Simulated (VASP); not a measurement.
## Driving VASP from ASE on NiS

Do ASE scripts that read NiS from different structure formats give one answer, and do several routes find one equilibrium volume? All runs use r2SCAN. Left out of this account: 1 further run (fields: a reference on another mesh). The start is a cell from a database of measured crystal structures.

Method: r2SCAN, spin-polarised from a ferromagnetic start; plane waves and PAW (Ni, S), in VASP 6.6.1.

## Step 1: The starting structure

Symmetry: P6_3/mmc, No. 194, hexagonal system. The conventional cell has a = 3.430 Å, b = 3.430 Å, c = 5.340 Å, α = 90.00°, β = 90.00°, γ = 120.00°. Nearest to Ni lie 6 S at 2.39 Å and 2 Ni at 2.67 Å. S has 6 Ni at 2.39 Å nearest. Farther neighbours and most contacts between anions are not listed.

Coordinates:

```cif
data_structure
_symmetry_space_group_name_H-M 'P 1'
_symmetry_Int_Tables_number 1
_cell_length_a 3.4300
_cell_length_b 3.4300
_cell_length_c 5.3400
_cell_angle_alpha 90.000
_cell_angle_beta 90.000
_cell_angle_gamma 120.000
_cell_volume 54.41
loop_
_atom_site_label
_atom_site_type_symbol
_atom_site_fract_x
_atom_site_fract_y
_atom_site_fract_z
_atom_site_occupancy
Ni1 Ni 0.00000 0.00000 0.00000 1
Ni2 Ni 0.00000 0.00000 0.50000 1
S3 S 0.33333 0.66667 0.25000 1
S4 S 0.66667 0.33333 0.75000 1
```

## Step 2: Total energy, forces and stress (r2SCAN, through ASE)

A single point through ASE, with the structure read from a POSCAR.

Input file run.py:

```python
import numpy as np
from ase.calculators.vasp import Vasp
from ase.io import read
from ase.dft.bandgap import bandgap

atoms = read('structure.vasp')

calc = Vasp(
    xc='r2scan',
    pp='PBE',
    prec='Accurate',
    encut=400,
    ediff=1e-06,
    nelm=100,
    ismear=-1,
    sigma=0.05,
    lreal=False,
    algo='Normal',
    lasph=True,
    nbands=26,
    ispin=2,
    lmaxmix=4,
    lorbit=11,
    lwave=False,
    lcharg=False,
    kpar=4,
    isif=2,
    pp_version='64',
    setups={'Ni': '', 'S': ''},
    kpts=(10, 10, 6),
    gamma=True,
    txt='vasp.out',
    magmom=[1.0, 1.0, 0.0, 0.0],
)
atoms.calc = calc

print("energy (eV):", round(atoms.get_potential_energy(), 6))
print("Fermi level (eV):", round(calc.get_fermi_level(), 4))
print("forces (eV/A):")
print(np.round(atoms.get_forces(), 4))
print("stress (GPa, Voigt, tension positive):", np.round(atoms.get_stress() * 160.21766, 3))
print("magnetic moment (muB):", round(atoms.get_magnetic_moment(), 3))
gap, p1, p2 = bandgap(calc, direct=False)
print("gap on the mesh (eV):", round(gap, 4))
```

Input file structure.vasp:

```
NiS
1.0
    3.4300000000      0.0000000000      0.0000000000
   -1.7150000000      2.9704671350      0.0000000000
    0.0000000000      0.0000000000      5.3400000000
Ni S
2 2
Direct
    0.0000000000      0.0000000000      0.0000000000
    0.0000000000      0.0000000000      0.5000000000
    0.3333333333      0.6666666667      0.2500000000
    0.6666666667      0.3333333333      0.7500000000
```

The projector-augmented-wave data sets are Ni and S (PBE family, release 64).

Started as:

```console
> export ASE_VASP_COMMAND="mpirun -np 4 vasp_std"
> python run.py
```

The log of the run:

```text
energy (eV): -41.333884
Fermi level (eV): 8.4313
forces (eV/A):
[[-0.  0. -0.]
 [-0.  0. -0.]
 [ 0.  0.  0.]
 [-0.  0.  0.]]
stress (GPa, Voigt, tension positive): [ 1.286  1.286  1.533 -0.     0.    -0.   ]
magnetic moment (muB): 1.953
gap on the mesh (eV): 0.0
```

The job ended after 88 s (4 MPI ranks of Intel Xeon 6975P-C (Granite Rapids), shared host; peak memory 0.88 GiB; 5.3 min of CPU time).

Lines that name or quote the potential files are left out of all logs, and their timing lines are given in words.

ASE turned this into the INCAR:

```
ENCUT = 400.000000
SIGMA = 0.050000
EDIFF = 1.00e-06
ALGO = Normal
METAGGA = R2SCAN
PREC = Accurate
ISIF = 2
ISMEAR = -1
ISPIN = 2
KPAR = 4
LMAXMIX = 4
LORBIT = 11
NBANDS = 26
NELM = 100
MAGMOM = 2*1.0000 2*0.0000
LASPH = .TRUE.
LCHARG = .FALSE.
LWAVE = .FALSE.
LREAL = .FALSE.
```

ASE turned this into the KPOINTS:

```
KPOINTS created by Atomic Simulation Environment
0
Gamma
10 10 6
0 0 0
```

vasp.out:

```text
[banner, memory and clock lines left out]
running    4 mpi-ranks, on    1 nodes
 distrk:  each k-point on    1 cores,    4 groups
 distr:  one band on    1 cores,    1 groups

 POSCAR found type information on POSCAR NiS
 POSCAR found :  2 types and       4 ions
|                                                                             |
|               ----> ADVICE to this user running VASP <----                  |
|                                                                             |
|     You enforced a specific xc type in the INCAR file but a different       |
|     [... a line on the potential file left out ...]
|     I HOPE YOU KNOW WHAT YOU ARE DOING!                                     |
|                                                                             |

 LDA part: xc-table for (None), standard interpolation
 POSCAR, INCAR and KPOINTS ok, starting setup
 FFT: planning ... GRIDC
 FFT: planning ... GRID_SOFT
 FFT: planning ... GRID
 WAVECAR not read
 entering main loop
       N       E                     dE             d eps       ncg     rms          rms(c)
DAV:   1     0.172725845260E+03    0.17273E+03   -0.12204E+04  5888   0.120E+03
DAV:   2    -0.312537298147E+02   -0.20398E+03   -0.18894E+03  6010   0.278E+02
DAV:   3    -0.480863328289E+02   -0.16833E+02   -0.16075E+02  7032   0.899E+01
DAV:   4    -0.485556462947E+02   -0.46931E+00   -0.46712E+00  6972   0.151E+01
DAV:   5    -0.485711858349E+02   -0.15540E-01   -0.15533E-01  7890   0.280E+00    0.207E+01
DAV:   6    -0.459793542820E+02    0.25918E+01   -0.33547E+01  6466   0.104E+02    0.271E+01
DAV:   7    -0.411295062926E+02    0.48498E+01   -0.91791E+00  6926   0.711E+01    0.864E+00
DAV:   8    -0.413669711904E+02   -0.23746E+00   -0.14034E+00  8146   0.155E+01    0.368E+00
DAV:   9    -0.413354974020E+02    0.31474E-01   -0.11954E-01  8126   0.500E+00    0.144E+00
DAV:  10    -0.413276556236E+02    0.78418E-02   -0.23903E-02  8864   0.241E+00    0.530E-01
DAV:  11    -0.413311953018E+02   -0.35397E-02   -0.11656E-02  8846   0.127E+00    0.442E-01
DAV:  12    -0.413330431089E+02   -0.18478E-02   -0.13702E-03  8520   0.512E-01    0.445E-01
DAV:  13    -0.413339161074E+02   -0.87300E-03   -0.26982E-04  8586   0.242E-01    0.458E-01
DAV:  14    -0.413345728911E+02   -0.65678E-03   -0.10160E-04  8534   0.182E-01    0.461E-01
DAV:  15    -0.413356667319E+02   -0.10938E-02   -0.20303E-04  7578   0.294E-01    0.459E-01
DAV:  16    -0.413392183486E+02   -0.35516E-02   -0.61798E-02  7476   0.564E+00    0.382E-01
DAV:  17    -0.413324477938E+02    0.67706E-02   -0.66502E-02  7056   0.554E+00    0.481E-01
DAV:  18    -0.413424767362E+02   -0.10029E-01   -0.39957E-02  7162   0.479E+00    0.169E-01
DAV:  19    -0.413446241114E+02   -0.21474E-02   -0.63666E-03  7450   0.154E+00    0.192E-01
DAV:  20    -0.413452169919E+02   -0.59288E-03   -0.65495E-03  7536   0.166E+00    0.978E-02
DAV:  21    -0.413457411780E+02   -0.52419E-03   -0.12304E-03  6710   0.257E-01    0.581E-02
DAV:  22    -0.413457496648E+02   -0.84867E-05   -0.21998E-04  7934   0.297E-01    0.452E-02
DAV:  23    -0.413457993351E+02   -0.49670E-04   -0.17449E-04  7240   0.258E-01    0.185E-02
DAV:  24    -0.413457662241E+02    0.33111E-04   -0.17302E-04  7826   0.247E-01    0.253E-02
DAV:  25    -0.413457544694E+02    0.11755E-04   -0.41186E-05  7624   0.556E-02    0.240E-02
DAV:  26    -0.413457330287E+02    0.21441E-04   -0.16820E-05  7540   0.805E-02    0.243E-02
DAV:  27    -0.413457246718E+02    0.83568E-05   -0.59834E-06  6938   0.201E-02    0.236E-02
DAV:  28    -0.413457228717E+02    0.18001E-05   -0.19488E-07  3016   0.451E-03    0.243E-02
DAV:  29    -0.413457192731E+02    0.35986E-05   -0.70144E-07  3008   0.147E-02    0.210E-02
DAV:  30    -0.413457160537E+02    0.32193E-05   -0.10062E-06  3642   0.108E-02    0.164E-02
DAV:  31    -0.413457188461E+02   -0.27923E-05   -0.20403E-06  3360   0.265E-02    0.123E-02
DAV:  32    -0.413457296356E+02   -0.10790E-04   -0.52061E-06  6014   0.441E-02    0.780E-03
DAV:  33    -0.413457361783E+02   -0.65427E-05   -0.15292E-06  3510   0.152E-02    0.671E-03
DAV:  34    -0.413457407446E+02   -0.45662E-05   -0.85579E-07  3002   0.144E-02    0.466E-03
DAV:  35    -0.413457442709E+02   -0.35263E-05   -0.82883E-07  2980   0.104E-02    0.369E-03
DAV:  36    -0.413457462236E+02   -0.19527E-05   -0.55649E-07  2976   0.533E-03    0.389E-03
DAV:  37    -0.413457476998E+02   -0.14762E-05   -0.97372E-08  2968   0.556E-03    0.321E-03
DAV:  38    -0.413457492290E+02   -0.15292E-05   -0.13995E-07  2960   0.602E-03    0.225E-03
DAV:  39    -0.413457512591E+02   -0.20301E-05   -0.35846E-07  2960   0.109E-02    0.776E-04
DAV:  40    -0.413457518191E+02   -0.55998E-06   -0.19804E-07  2954   0.648E-03
   1 F= -.41345752E+02 E0= -.41333884E+02  d E =-.237347E-01  mag=     1.9535
```

From OUTCAR (step 2):

```text
ion  position               nearest neighbor table
   1  0.000  0.000  0.000-   3 2.39   4 2.39   4 2.39   3 2.39   4 2.39   3 2.39   2 2.67   2 2.67

  LATTYP: Found a hexagonal cell.
 ALAT       =     3.4300000000
 C/A-ratio  =     1.5568513120

 Subroutine GETGRP returns: Found 24 space group operations
 (whereof 12 operations were pure point group operations)

The static configuration has the point symmetry D_3d.
 The point group associated with its full space group is D_6h.

 Found     56 irreducible k-points:

   k-points           NKPTS =     56   k-points in BZ     NKDIM =     56   number of bands    NBANDS=     26

   dimension x,y,z NGX =    24 NGY =   24 NGZ =   36
   dimension x,y,z NGXF=    48 NGYF=   48 NGZF=   72

   ENCUT  =  400.0 eV  29.40 Ry    5.42 a.u.   5.59  5.59  8.71*2*pi/ulx,y,z

   NELECT =      32.0000    total number of electrons

 k-points in reciprocal lattice and weights: KPOINTS created by Atomic Simulation Env
   0.00000000  0.00000000  0.00000000       0.002
   0.10000000  0.00000000  0.00000000       0.010
   0.20000000  0.00000000  0.00000000       0.010
   0.30000000  0.00000000  0.00000000       0.010
   0.40000000  0.00000000  0.00000000       0.010
   0.50000000  0.00000000  0.00000000       0.005
   0.10000000  0.10000000  0.00000000       0.010
   0.20000000  0.10000000  0.00000000       0.020
   0.30000000  0.10000000  0.00000000       0.020
[...]
0.40000000  0.20000000  0.50000000       0.010
   0.30000000  0.30000000  0.50000000       0.010

 average (electrostatic) potential at core
       1 -88.5811       2 -88.5811       3 -86.8587       4 -86.8587

 E-fermi :   8.4313

 spin component 1
 k-point     1 :       0.0000    0.0000    0.0000
  band No.  band energies     occupation
    ...
     12       6.1374      1.00000
     13       6.7077      1.00000
     14       6.7077      1.00000
     15       7.2825      1.00000
     16       7.3413      1.00000
     17       9.3490      0.00000
     18       9.3491      0.00000
     19      12.5431      0.00000
     20      13.3034      0.00000
     21      15.5914      0.00000
    ...

 k-point     2 :       0.1000    0.0000    0.0000
  band No.  band energies     occupation
    ...
     12       6.1423      1.00000
     13       6.4396      1.00000
     14       6.7594      1.00000
     15       7.2606      1.00000
     16       7.6370      1.00000
     17       8.8509      0.00023
     18       9.2656      0.00000
     19      13.2207      0.00000
     20      13.8997      0.00000
     21      15.4160      0.00000
    ...

 k-point     3 :       0.2000    0.0000    0.0000
  band No.  band energies     occupation
    ...
     13       6.2407      1.00000
     14       6.7007      1.00000
     15       7.1802      1.00000
     16       7.9581      0.99992
     17       8.1665      0.99502
     18       9.1927      0.00000
     19      13.7566      0.00000
     20      14.8278      0.00000
     21      15.5097      0.00000
     22      16.0487      0.00000
    ...

 k-point     4 :       0.3000    0.0000    0.0000
  band No.  band energies     occupation
    ...
     12       6.2053      1.00000
     13       6.2100      1.00000
     14       6.4249      1.00000
     15       6.9933      1.00000
     16       7.1807      1.00000
     17       8.4813      0.26925
     18       9.2682      0.00000
     19      13.4726      0.00000
     20      14.0946      0.00000
     21      14.5634      0.00000
    ...

 k-point     5 :       0.4000    0.0000    0.0000
  band No.  band energies     occupation
    ...
     12       6.1218      1.00000
     13       6.1296      1.00000
     14       6.2610      1.00000
     15       6.6787      1.00000
     16       6.7950      1.00000
     17       8.4643      0.34092
     18       9.3826      0.00000
     19      13.2819      0.00000
     20      13.5429      0.00000
     21      13.8353      0.00000
    ...

 k-point     6 :       0.5000    0.0000    0.0000
  band No.  band energies     occupation
    ...
     13       6.0502      1.00000
     14       6.2881      1.00000
     15       6.4944      1.00000
     16       6.7338      1.00000
     17       8.4041      0.63296
     18       9.4308      0.00000
     19      13.3436      0.00000
     20      13.4267      0.00000
     21      13.4636      0.00000
     22      14.9232      0.00000
    ...

  Total       -0.4366358     -0.4366358     -0.5206132      0.0000000      0.0000000     -0.0000000
  in kB      -12.8578938    -12.8578938    -15.3308291      0.0000000      0.0000000     -0.0000000
  external PRESSURE =     -13.6822056 kB  Pullay stress =       0.0000000 kB

  energy-cutoff  :      400.00
  volume of cell :       54.41
      direct lattice vectors                 reciprocal lattice vectors
     3.430000000  0.000000000  0.000000000     0.291545190  0.168323694  0.000000000
    -1.715000000  2.970467135  0.000000000     0.000000000  0.336647387  0.000000000
     0.000000000  0.000000000  5.340000000     0.000000000  0.000000000  0.187265918

 POSITION                                       TOTAL-FORCE (eV/Angst)
 -----------------------------------------------------------------------------------
      0.00000      0.00000      0.00000        -0.000000      0.000000     -0.000000
      0.00000      0.00000      2.67000        -0.000000      0.000000     -0.000000
     -0.00000      1.98031      1.33500         0.000000      0.000000      0.000000
      1.71500      0.99016      4.00500        -0.000000      0.000000      0.000000
 -----------------------------------------------------------------------------------
    total drift:                               -0.000000      0.000000      0.000000

  FREE ENERGIE OF THE ION-ELECTRON SYSTEM (eV)
  ---------------------------------------------------
  free  energy   TOTEN  =       -41.3457518191 eV

  energy  without entropy=      -41.3220170693  energy(sigma->0) =      -41.33388444

 total charge
# of ion       s       p       d       tot
------------------------------------------
    1        0.380   0.461   8.368   9.209
    2        0.380   0.461   8.368   9.209
    3        1.329   2.368   0.000   3.696
    4        1.329   2.368   0.000   3.696
--------------------------------------------------
tot          3.419   5.656  16.736  25.811

 magnetization (x)
# of ion       s       p       d       tot
------------------------------------------
    1        0.009   0.014   0.772   0.795
    2        0.009   0.014   0.772   0.795
    3        0.033   0.103   0.000   0.136
    4        0.033   0.103   0.000   0.136
--------------------------------------------------
tot          0.084   0.233   1.543   1.861

[... 6 further parts left out ...]
```

The magnetic state follows from one typed start and may not be the lowest. The PAW data sets were made with PBE, which is usual practice but a small mismatch for other functionals.

This step gave:

```yaml
scf_cycles: 40
electrons: 32
bands: 26
irreducible_k_points: 56
symmetry_operations: 24
free_energy_toten: -41.35 eV
energy_at_zero_smearing: -41.33 eV
fermi_energy: 8.431 eV
pressure: -1.368 GPa
moment_of_the_cell_from_the_last_line_of_the_log: 1.954 μB
metallic: yes
```

Spin moment in the PAW sphere by atom:

```csv
atom,spin moment in the PAW sphere (μB)
Ni1,0.795
Ni2,0.795
S3,0.136
S4,0.136
```

The pressure is -1.37 GPa and the largest force 0.000 eV/Å, so the cell is not at a minimum at these settings.

(Continued in part 2 of 4.)

[Lines on the potential files, build, host, timing and source positions are cut from VASP's logs without a mark.]

[Logs are printed without paths, hosts, clocks, repeated set-up lines and the standing remarks that a program may print on its own settings, such as how far it seeks lower states.]

[Hosts, paths, dates, database ids (printed as entryN), source tags and the programs' standing remarks are cut or masked in the printed files.]

[A measured line is paired with the nearest computed mode of its activity, which favours agreement.]

[In band tables of VASP the shares of atoms and orbitals are scaled to a sum of 1 inside the atoms' spheres.]
